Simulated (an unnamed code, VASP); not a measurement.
# Cross-check of ZrB2 (ZrB2 strained to the junction's net) between VASP and the unnamed code

One calculation is typed for both programs; each brings its own data sets. How far apart do they land? The structure shown is the end of the unnamed-code relaxation below.

Program: the unnamed code. Level of theory: plane waves, with VASP 6.6.1 beside it; PBE with D3(BJ). Results are calculated unless marked as measured.

## Step 1: Set-up

Symmetry: P6/mmm, No. 191, hexagonal system. Conventional cell: a = 3.253 Å, b = 3.253 Å, c = 3.446 Å, α = 90.00°, β = 90.00°, γ = 120.00°. Zr has 12 B at 2.55 Å nearest. Nearest to B lie 3 B at 1.88 Å and 6 Zr at 2.55 Å. Farther neighbours are not listed.

## Step 2: unnamed code: relaxation, PBE with D3(BJ)

The unnamed code runs on its default PAW (the set named soft_2) files.

This run makes the geometry at which the two programs are then compared.

Input file input.yaml:

```yaml
crystal:
  lattice:
    - [3.253, 0.0, 0.0]
    - [-1.6265, 2.8171806385, 0.0]
    - [0.0, 0.0, 3.4929544025]
  atoms:
    - { symbol: Zr, position: [0.0, 0.0, 0.0] }
    - { symbol: B, position: [0.3333333333, 0.6666666667, 0.5] }
    - { symbol: B, position: [0.6666666667, 0.3333333333, 0.5] }
kpoints:
  mp_grid: { grid: [12, 12, 9] }
scf:
  occupations: { method: fermi_dirac, width: 0.1 }
  max_iter: 150
hamiltonian:
  xc: pbe
  dispersion: d3bj
relax:
  f_tol: 0.01
  max_steps: 40
  cell: { fix: [a, b, angles] }
```

Run with:

```
> dft run input.yaml --threads 4 --pin off --max-ram 16384MiB --backend cpu --events-out ev --progress --plain --runs-dir out
```

Numbers of over 12 decimals in the logs are rounded to 6 here.

The log of the run:

```text
Engine: dft, aarch64-unknown-linux-gnu
Pseudopotentials: kind: paw
Pseudopotential: Zr, paw, valence charge 12, recommended cutoff 420 eV (normal), Zr.paw
Pseudopotential: B, paw, valence charge 3, recommended cutoff 420 eV (normal), B.paw
Functional definition: PBE
  parameter kappa = 0.804
  parameter beta = 0.066725
  exchange = pbe_x(kappa = kappa, mu = beta*pi^2/3)
  correlation = pbe_c(beta = beta)
Crystal: 3 atoms, lattice volume = 32.010 Å³
Basis set: ecut = 420 eV, 635 PW (Γ), exchange–correlation on 48×48×48 points (8 copies of the dense FFT grid, shifted against one another)
Bands: 13, of which v1, the nominal top of the filled ones, is band 9 counted from 1 (8 counted from 0)
Symmetry: 24 space group operations
Space group: P6/mmm (ITA 191), of the structure as read, at distance tolerance 3.2e-5 Å
k-points: 95 of 1296
Non-local potential: Zr, projectors of the file, l = 0: 3, l = 1: 2, l = 2: 2, l = 3: 2
Non-local potential: B, projectors of the file, l = 0: 2, l = 1: 2, l = 2: 1
PAW form: soft (Blöchl's): semilocal exchange-correlation on the pseudo side does not see the compensation charge
PAW one-centre angular grid: Zr, 590 points (default); XC on 64 Gauss nodes
PAW one-centre angular grid: B, 110 points (default); XC on 64 Gauss nodes
Initial density: superposition of atomic densities (neutral atoms: chi_scale 0, normalization atom), corrected by the library's trained network
Initial wavefunctions: pseudopotential atomic-orbital guess
Functional: x = pbe(κ = 0.804, μ = 0.219515), c = pbe(β = 0.066725)
SCF iter   1: F=—  HF=-4499.782078 eV  |F-HF|=—  |Δ(HF+E_count)|=         —  Δρ=1.85e-3  dr2=1.17e-3  ethr=1.77e-3  ⟨swp⟩=4.8  Hψ=5963  notcnv=0
preconditioner: auto → none  [metal: Δε(μ)=0.174 eV  Ē_g=8.610 eV  σ=0.100 eV  W_gap=0.38  n_scr=8 (ndim 8)  ℏωp=20.8 eV  f_vac=0.000  D(μ)=0.28/eV (n_scr^D=0)  sad-step TF]
SCF iter   2: F=—  HF=-4499.781925 eV  |F-HF|=—  |Δ(HF+E_count)|=   1.53e-4  Δρ=1.01e-3  dr2=3.67e-4  ethr=6.52e-6  ⟨swp⟩=2.5  Hψ=2693  notcnv=0
SCF iter   3: F=—  HF=-4499.781913 eV  |F-HF|=—  |Δ(HF+E_count)|=   1.14e-5  Δρ=3.24e-4  dr2=3.62e-5  ethr=2.04e-6  ⟨swp⟩=2.0  Hψ=1719  notcnv=0
SCF iter   4: F=—  HF=-4499.781907 eV  |F-HF|=—  |Δ(HF+E_count)|=   6.33e-6  Δρ=9.31e-5  dr2=2.69e-6  ethr=2.01e-7  ⟨swp⟩=2.1  Hψ=1945  notcnv=0
SCF iter   5: F=—  HF=-4499.781906 eV  |F-HF|=—  |Δ(HF+E_count)|=   5.35e-7  Δρ=2.98e-5  dr2=1.63e-7  ethr=1.49e-8  ⟨swp⟩=2.0  Hψ=1684  notcnv=0
SCF iter   6: F=-4499.781906 eV  HF=-4499.781906 eV  |F-HF|=4.52e-9  |Δ(HF+E_count)|=   4.52e-8  Δρ=5.13e-6  dr2=6.24e-9  ethr=5.56e-10  ⟨swp⟩=4.0  Hψ=4173  notcnv=0
SCF 1 converged in 6 iterations: F = -4499.781906 eV  dr2 = 6.24e-9
  greatest PAW one-centre occupation: 0.996 electrons in one spin orbital (limit 2), on the Zr atom at site 0 (counted from 0), in its partial waves of l = 0
relax step   1: F+E_penalty+E_count = -4499.78190624 eV  Δ(F+E_penalty+E_count) = +0.000e0 eV  max|allowed force component| = 1.480e-16 eV/Å  Δτ_max = 0.0000 Å  P = -14.386 GPa  Ω = 32.010 Å³  fix = [a, b, alpha, beta, gamma]  reactions: a -18.837, b -18.837 GPa  (6 SCF iters, dr2 threshold 1.00e-7 eV, accepted)
[...]
relax step   2: F+E_penalty+E_count = -4499.78183567 eV  Δ(F+E_penalty+E_count) = +7.057e-5 eV  max|allowed force component| = 4.441e-16 eV/Å  Δτ_max = 0.0000 Å  P = -8.652 GPa  Ω = 31.121 Å³  energy of the carried Pulay correction = +1.061e-3 eV  fix = [a, b, alpha, beta, gamma]  (6 SCF iters, dr2 threshold 3.00e-7 eV, rejected (line search))
[...]
relax step   3: F+E_penalty+E_count = -4499.78991149 eV  Δ(F+E_penalty+E_count) = -8.005e-3 eV  max|allowed force component| = 9.869e-17 eV/Å  Δτ_max = 0.0000 Å  P = -11.809 GPa  Ω = 31.592 Å³  energy of the carried Pulay correction = +4.964e-4 eV  fix = [a, b, alpha, beta, gamma]  reactions: a -17.612, b -17.612 GPa  (7 SCF iters, accepted)
[...]
relax step   4: F+E_penalty+E_count = -4499.78994037 eV  Δ(F+E_penalty+E_count) = -2.888e-5 eV  max|allowed force component| = 1.419e-16 eV/Å  Δτ_max = 0.0000 Å  P = -11.706 GPa  Ω = 31.576 Å³  energy of the carried Pulay correction = +5.155e-4 eV  fix = [a, b, alpha, beta, gamma]  reactions: a -17.563, b -17.563 GPa  (3 SCF iters, dr2 threshold 1.02e-7 eV, accepted)
[...]
relax step   5: F+E_penalty+E_count = -4499.78946589 eV  Δ(F+E_penalty+E_count) = +4.745e-4 eV  max|allowed force component| = 2.097e-16 eV/Å  Δτ_max = 0.0000 Å  P = -11.722 GPa  Ω = 31.576 Å³  fix = [a, b, alpha, beta, gamma]  reactions: a -17.571, b -17.571 GPa  stress off target by 2.45e-2 GPa on what of the cell is left free  SCF on the basis re-selected at this cell (its energy is not comparable with the rows above)  (5 SCF iters)
basis re-selected at this cell: Δ(F+E_penalty+E_count) = +4.745e-4 eV, ΔP = -0.016 GPa vs the last step (what re-selecting the basis moved, of the pressure what is left beyond the Pulay correction that the steps carried, after the strain that the cell walked since its last selection, with what the two solves' SCF thresholds leave and, on support functions, any second-order correction that the steps lacked; it is no m [...]
SCF converged after 5 iterations
Free energy (F): -4499.789466 eV
Harris-Foulkes:  -4499.789466 eV  (|F-HF|=9.09e-13)
Internal energy: -4499.779575 eV  (E = F + TS)
E sigma→0 (E₀):  -4499.784520 eV
Entropy (-TS):   -0.009891 eV (-3.297 meV/atom)
Fermi energy:    15.383838 eV
--- Per-component energies (eV) ---
  E_band       = -32.651802
  E_kinetic    = 432.428446
  E_local      = -569.383229  (includes V_loc(G=0)·N_el)
  E_nonlocal   = 100.261363
  E_hartree    = 179.677671
  E_xc         = -228.069494
  E_vxc        = -270.191997  (∫ρ·V_xc dr)
  E_paw        = -3110.737048  (= ΣΔE_a)
  E_vpaw       = -85.121733  (= ΣTr[D̂ρ^β])
  E_aug_tail   = 0.000015  (compensation charges beyond the density's cutoff)
  E_ewald      = -1302.820079
  E_disp       = -1.137222  (pairwise vdW)
  E_smearing   = -0.009891  (= −TS)
  E_closure    = -0.000000  (closes the sum)
  Σ components = -4499.789466   (vs F -4499.789466, Δ=0.00e0)
--- Forces (eV/Å), atoms counted from 1 ---
  atom   1  Zr     0.00000000     0.00000000     0.00000000
  atom   2  B      0.00000000    -0.00000000    -0.00000000
  atom   3  B     -0.00000000     0.00000000     0.00000000
  max |Σ_I F_I| component: 3.70e-17 eV/Å
--- Stress (GPa, compression-positive) ---
      -17.571041       0.000000      -0.000000
        0.000000     -17.571041      -0.000000
       -0.000000      -0.000000      -0.024510
  P = ⅓ Tr σ = -11.7222 GPa (-117.222 kbar)
--- Relaxed structure (4 steps of the walk, 3 accepted, 1 SCFs on fresh bases) ---
  F+E_penalty+E_count = -4499.78946589 eV   max|allowed force component| = 2.097e-16 eV/Å   (the final SCF, on the basis selected at the relaxed cell)
  cell:  # Å, volume = 31.5756 Å³
    - [3.253000, 0, 0.0]
    - [-1.626500, 2.817181, 0.0]
    - [0.0, 0.0, 3.445504]
  atoms:
    - { symbol: Zr, position: [0, 0, 0.0] }
    - { symbol: B, position: [0.333333, 0.666667, 0.500000] }
    - { symbol: B, position: [0.666667, 0.333333, 0.500000] }
```

Run time: 2.9 s. Hardware: 4 threads of Arm Neoverse V1, shared host; peak memory 0.36 GiB.

## Step 3: VASP: single point, PBE with D3(BJ)

The same cell, functional, mesh and smearing now go to VASP, with its own data sets.

Lines of VASP's logs that name or quote its potential files are left out.

Input file INCAR:

```
SYSTEM = ZrB2
PREC = Accurate
ENCUT = 500
EDIFF = 1E-06
NELM = 120
ISMEAR = -1
SIGMA = 0.1
LREAL = .FALSE.
ALGO = Normal
GGA = PE
IVDW = 12
NBANDS = 15
LASPH = .TRUE.
LORBIT = 11
LWAVE = .FALSE.
LCHARG = .FALSE.
ISIF = 2
GGA_COMPAT = .FALSE.
```

Input file POSCAR:

```
ZrB2
1.0
    3.2530000000      0.0000000000      0.0000000000
   -1.6265000000      2.8171806385      0.0000000000
    0.0000000000      0.0000000000      3.4455035771
Zr B
1 2
Direct
    0.0000000000      0.0000000000      0.0000000000
    0.3333333333      0.6666666667      0.5000000000
    0.6666666667      0.3333333333      0.5000000000
```

Input file KPOINTS:

```
Automatic mesh
0
Gamma
12 12 9
0 0 0
```

PAW data sets: Zr_sv and B (PBE family, release 64).

Run with:

```
> mpirun -np 1 vasp_std
```

The log of the run:

```text
[banner, memory and clock lines left out]
running    1 mpi-ranks, on    1 nodes
 distrk:  each k-point on    1 cores,    1 groups
 distr:  one band on    1 cores,    1 groups

 POSCAR found type information on POSCAR ZrB
 POSCAR found :  2 types and       3 ions
 LDA part: xc-table for (Slater+PW92), standard interpolation
 POSCAR, INCAR and KPOINTS ok, starting setup
 FFT: planning ... GRIDC
 FFT: planning ... GRID_SOFT
 FFT: planning ... GRID
 WAVECAR not read
 entering main loop
       N       E                     dE             d eps       ncg     rms          rms(c)
DAV:   1     0.101259495688E+03    0.10126E+03   -0.95307E+03  2858   0.116E+03
DAV:   2    -0.229969879007E+02   -0.12426E+03   -0.12004E+03  3648   0.296E+02
DAV:   3    -0.272996462117E+02   -0.43027E+01   -0.42850E+01  4681   0.478E+01
DAV:   4    -0.273577595367E+02   -0.58113E-01   -0.58105E-01  3269   0.516E+00
DAV:   5    -0.273592435660E+02   -0.14840E-02   -0.14840E-02  4460   0.547E-01    0.210E+01
DAV:   6    -0.249538859888E+02    0.24054E+01   -0.57856E+00  3544   0.164E+01    0.838E+00
DAV:   7    -0.249111577067E+02    0.42728E-01   -0.70502E-01  4264   0.524E+00    0.288E+00
DAV:   8    -0.249138546071E+02   -0.26969E-02   -0.91772E-02  3477   0.261E+00    0.547E-01
DAV:   9    -0.249096232512E+02    0.42314E-02   -0.19547E-02  3554   0.108E+00    0.161E-01
DAV:  10    -0.249095291996E+02    0.94052E-04   -0.93984E-04  3454   0.277E-01    0.404E-02
DAV:  11    -0.249095363485E+02   -0.71489E-05   -0.42425E-05  3906   0.629E-02    0.108E-02
DAV:  12    -0.249095356097E+02    0.73886E-06   -0.24526E-06  2984   0.124E-02
   1 F= -.26046448E+02 E0= -.26041505E+02  d E =-.988521E-02
```

OUTCAR, selected parts (step 3):

```text
ion  position               nearest neighbor table
   1  0.000  0.000  0.000-   2 2.55   3 2.55   2 2.55   3 2.55   2 2.55   2 2.55   3 2.55   3 2.55
                             3 2.55   3 2.55   2 2.55   2 2.55
   2  0.333  0.667  0.500-   3 1.88   3 1.88   3 1.88   1 2.55   1 2.55   1 2.55   1 2.55   1 2.55
                             1 2.55
   3  0.667  0.333  0.500-   2 1.88   2 1.88   2 1.88   1 2.55   1 2.55   1 2.55   1 2.55   1 2.55
                             1 2.55

  LATTYP: Found a hexagonal cell.
 ALAT       =     3.2530000000
 C/A-ratio  =     1.0591772447

 Subroutine GETGRP returns: Found 24 space group operations
 (whereof 24 operations were pure point group operations)

The static configuration has the point symmetry D_6h.

 Found     95 irreducible k-points:

   k-points           NKPTS =     95   k-points in BZ     NKDIM =     95   number of bands    NBANDS=     15

   dimension x,y,z NGX =    24 NGY =   24 NGZ =   28
   dimension x,y,z NGXF=    48 NGYF=   48 NGZF=   56

   ENCUT  =  500.0 eV  36.75 Ry    6.06 a.u.   5.93  5.93  6.28*2*pi/ulx,y,z

   NELECT =      18.0000    total number of electrons

 k-points in reciprocal lattice and weights: Automatic mesh
   0.00000000  0.00000000  0.00000000       0.001
   0.08333333  0.00000000  0.00000000       0.005
   0.16666667  0.00000000  0.00000000       0.005
   0.25000000 -0.00000000  0.00000000       0.005
   0.33333333 -0.00000000  0.00000000       0.005
   0.41666667 -0.00000000  0.00000000       0.005
   0.50000000 -0.00000000  0.00000000       0.002
   0.08333333  0.08333333  0.00000000       0.005
   0.16666667  0.08333333  0.00000000       0.009
[...]
0.33333333  0.25000000  0.44444444       0.019
   0.33333333  0.33333333  0.44444444       0.003

 average (electrostatic) potential at core
       1 -73.1685       2 -22.5342       3 -22.5342

 E-fermi :  10.2560

 k-point     1 :       0.0000    0.0000    0.0000
  band No.  band energies     occupation
    ...
      5      -2.2988      2.00000
      6       7.3276      2.00000
      7       7.3276      2.00000
      8       7.8566      2.00000
      9       8.2926      2.00000
     10      13.5138      0.00000
     11      13.5138      0.00000
     12      14.2036      0.00000
     13      14.6956      0.00000
     14      14.6956      0.00000
    ...

 k-point     2 :       0.0833    0.0000    0.0000
  band No.  band energies     occupation
    ...
      5      -2.1646      2.00000
      6       6.9368      2.00000
      7       7.3403      2.00000
      8       7.9589      2.00000
      9       8.1356      2.00000
     10      13.4384      0.00000
     11      13.6269      0.00000
     12      13.7528      0.00000
     13      13.9575      0.00000
     14      14.8293      0.00000
    ...

 k-point     3 :       0.1667    0.0000    0.0000
  band No.  band energies     occupation
    ...
      5      -1.7766      2.00000
      6       6.0166      2.00000
      7       7.3523      2.00000
      8       7.7708      2.00000
      9       8.1793      2.00000
     10      12.7172      0.00000
     11      13.2422      0.00000
     12      13.5340      0.00000
     13      14.1413      0.00000
     14      16.1052      0.00000
    ...

 Edisp (eV)   -1.13691

  Total      -3.43384    -3.43384     0.03427     0.00000     0.00000     0.00000
  in kB    -174.23645  -174.23645     1.73900     0.00000     0.00000     0.00000
  external pressure =     -115.58 kB  Pullay stress =        0.00 kB

  energy-cutoff  :      500.00
  volume of cell :       31.58
      direct lattice vectors                 reciprocal lattice vectors
     3.253000000  0.000000000  0.000000000     0.307408546  0.177482407  0.000000000
    -1.626500000  2.817180639  0.000000000     0.000000000  0.354964814  0.000000000
     0.000000000  0.000000000  3.445503577     0.000000000  0.000000000  0.290233337

 POSITION                                       TOTAL-FORCE (eV/Angst)
 -----------------------------------------------------------------------------------
      0.00000      0.00000      0.00000        -0.000000      0.000000      0.000000
     -0.00000      1.87812      1.72275         0.000000     -0.000000      0.000000
      1.62650      0.93906      1.72275        -0.000000      0.000000     -0.000000
 -----------------------------------------------------------------------------------
    total drift:                               -0.000000      0.000000     -0.000000

  FREE ENERGIE OF THE ION-ELECTRON SYSTEM (eV)
  ---------------------------------------------------
  free  energy   TOTEN  =       -26.0464479648 eV

  energy  without entropy=      -26.0365627549  energy(sigma->0) =      -26.04150536

 total charge
# of ion       s       p       d       tot
------------------------------------------
    1        2.161   6.027   1.749   9.937
    2        0.654   1.197   0.000   1.850
    3        0.654   1.197   0.000   1.850
--------------------------------------------------
tot          3.469   8.421   1.749  13.638

[... 3 further parts left out ...]
```

Dispersion corrections of this kind ignore metallic screening and tend to overbind metals.

## Step 4: Side by side

Known differences besides the potentials themselves: the cutoff is 420 eV in the unnamed code and 500 eV in VASP; the unnamed code's pressure holds a Pulay correction, VASP's none. Total energies have different zeros and are not compared.

Compared:

```
      quantity  unnamed   VASP  difference
pressure (GPa)  -11.72  -11.56       -0.16
```

## Step 5: Summary of results

```
difference in pressure (single point, PBE with D3(BJ)) : -0.16 GPa
```

In words: The difference in pressure is -0.16 GPa (single point, PBE with D3(BJ)), within the 1 GPa picked in this series as the mark of a large difference. Such differences can come from data sets, numerical settings and the points named under the comparisons, not from the functional's error against experiment.

[Lines on the potential files, build, host, timing and source positions are cut from VASP's logs without a mark.]

[Logs are printed without paths, hosts, clocks, repeated set-up lines and the standing remarks that a program may print on its own settings, such as how far it seeks lower states.]

[Hosts, paths, dates, database ids (printed as entryN), source tags and the programs' standing remarks are cut or masked in the printed files.]

[VASP runs that did not converge can be left out without a line of their own.]
